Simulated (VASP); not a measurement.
These are PBE GGA, VASP's PBE PAW potentials (set 64) (plane waves; VASP) values and carry that method's errors.

VASP ran on this input.

### INCAR
```
SYSTEM  =  Co
PREC  =  Accurate; ENCUT  =  400; LREAL  =  .FALSE.
LASPH  =  .TRUE.
EDIFF  =  1E-6; NELM  =  100; ALGO  =  Normal
LMAXMIX  =  4
ISMEAR  =  1; SIGMA  =  0.1
GGA  =  PE
MAGMOM  =  1.8 1.8
ISPIN  =  2
ISIF  =  2
LWAVE  =  .FALSE.; LCHARG  =  .FALSE.; LORBIT  =  10
```

### POSCAR
```
Co
1
    1.2679730000    -2.1792760000     0.0000000000
    1.2679730000     2.1792760000     0.0000000000
    0.0000000000     0.0000000000     3.9993650000
Co
2
Direct
  0.3333330000   0.6666670000   0.2500000000
  0.6940680000   0.3607340000   0.7500000000
```

### KPOINTS
```
Automatic mesh
0
Gamma
15 15 8
0 0 0
```

POTCAR, in this order: Co (PBE.64 set). Program: vasp_std.

Output of the run:

**OSZICAR**
```
       N       E                     dE             d eps       ncg     rms          rms(c)
DAV:   1     0.697590560565E+02    0.69759E+02   -0.70449E+03 34700   0.131E+03
DAV:   2    -0.143226971813E+02   -0.84082E+02   -0.77760E+02 33970   0.237E+02
DAV:   3    -0.161285868551E+02   -0.18059E+01   -0.17640E+01 40991   0.487E+01
DAV:   4    -0.161574877779E+02   -0.28901E-01   -0.28895E-01 48022   0.464E+00
DAV:   5    -0.161576952454E+02   -0.20747E-03   -0.20746E-03 41692   0.374E-01    0.146E+01
DAV:   6    -0.145220358339E+02    0.16357E+01   -0.13945E+01 36189   0.753E+01    0.717E+00
DAV:   7    -0.140904241595E+02    0.43161E+00   -0.19627E+00 37386   0.273E+01    0.379E+00
DAV:   8    -0.140727375607E+02    0.17687E-01   -0.19568E-02 46378   0.161E+00    0.179E+00
DAV:   9    -0.140575341158E+02    0.15203E-01   -0.61941E-03 48015   0.138E+00    0.515E-01
DAV:  10    -0.140575874753E+02   -0.53360E-04   -0.99906E-04 45596   0.437E-01    0.153E-01
DAV:  11    -0.140575131887E+02    0.74287E-04   -0.13495E-04 48294   0.176E-01    0.270E-02
DAV:  12    -0.140575107270E+02    0.24617E-05   -0.62897E-06 37022   0.298E-02    0.142E-02
DAV:  13    -0.140575104905E+02    0.23651E-06   -0.13584E-06 21522   0.179E-02
   1 F= -.14057510E+02 E0= -.14057509E+02  d E =-.361913E-05  mag=     3.2621
```

### OUTCAR
```
------------------------ aborting loop because EDIFF is reached ----------------------------------------
  FORCE on cell =-STRESS in cart. coord.  units (eV):
  Direction    XX          YY          ZZ          XY          YZ          ZX
  --------------------------------------------------------------------------------------
  Total       -0.9847957     -0.7461532     -0.0610169     -0.1599217      0.0000000      0.0000000
  in kB      -71.3860662    -54.0873008     -4.4230050    -11.5924391      0.0000000      0.0000000
  external PRESSURE =     -43.2987907 kB  Pullay stress =       0.0000000 kB
  volume of cell :       22.10
      direct lattice vectors                 reciprocal lattice vectors
     1.267973000 -2.179276000  0.000000000     0.394330163 -0.229433996  0.000000000
     1.267973000  2.179276000  0.000000000     0.394330163  0.229433996  0.000000000
     0.000000000  0.000000000  3.999365000     0.000000000  0.000000000  0.250039694
 POSITION                                       TOTAL-FORCE (eV/Angst)
 -----------------------------------------------------------------------------------
      1.26797      0.72643      0.99984         0.170533      0.013669      0.000000
      1.33746     -0.72643      2.99952        -0.170533     -0.013669      0.000000
 -----------------------------------------------------------------------------------
    total drift:                                0.000014      0.000007      0.000000
  FREE ENERGIE OF THE ION-ELECTRON SYSTEM (eV)
  ---------------------------------------------------
  free  energy   TOTEN  =       -14.0575104905 eV

  energy  without entropy=      -14.0575068714  energy(sigma->0) =      -14.05750928

 total charge

# of ion       s       p       d       tot
------------------------------------------
    1        0.482   0.506   7.249   8.237
    2        0.482   0.506   7.249   8.237
--------------------------------------------------
tot          0.965   1.011  14.498  16.473

 magnetization (x)

# of ion       s       p       d       tot
------------------------------------------
    1       -0.014  -0.054   1.722   1.654
    2       -0.014  -0.054   1.722   1.654
--------------------------------------------------
tot         -0.029  -0.107   3.444   3.308
```
(Selected blocks of OUTCAR.)

The compound is Co in the hcp structure. The cell was not relaxed at this level, atoms are displaced from their ideal sites.
